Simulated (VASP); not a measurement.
Input:

```
CdHg3Te4
1.0
    6.43637     0.00000     0.00000
    0.00000     6.43637     0.00000
    0.00000     0.00000     6.43637
Cd Hg Te
1 3 4
Direct
  0.00000   0.00000   0.00000
  0.00000   0.50000   0.50000
  0.50000   0.00000   0.50000
  0.50000   0.50000   0.00000
  0.24947   0.24947   0.24947
  0.24947   0.75053   0.75053
  0.75053   0.75053   0.24947
  0.75053   0.24947   0.75053
```

Calculation: LDA (Ceperley-Alder, Perdew-Zunger), VASP's LDA PAW potentials (set 64) (plane waves; VASP 6.6.1). Numerical set-up: 400 eV cut-off, 6×6×6 Γ-centred mesh, tetrahedra with Blöchl corrections, potentials Cd Hg Te.

The cores are frozen, which limits the accuracy of field gradients.

Task: Give the principal components of the electric field gradient (V/Å²) and the asymmetry η at each nucleus.

Result: 
| atom | Vxx | Vyy | Vzz | η |
|---|---|---|---|---|
| Cd1 | 0.0 | 0.0 | 0.0 | - |
| Hg2 | -2.5 | -2.5 | 4.9 | 0.00 |
| Hg3 | -2.5 | -2.5 | 4.9 | 0.00 |
| Hg4 | -2.5 | -2.5 | 4.9 | 0.00 |
| Te5 | 34.3 | 34.3 | -68.7 | 0.00 |
| Te6 | 34.3 | 34.3 | -68.7 | 0.00 |
| Te7 | 34.3 | 34.3 | -68.7 | 0.00 |
| Te8 | 34.3 | 34.3 | -68.7 | 0.00 |

The structure comes from a computed database's CdHg3Te4 entry (P-43m); how it stands against other phases isn't given here. It was relaxed first, which changed the volume by -6 %.
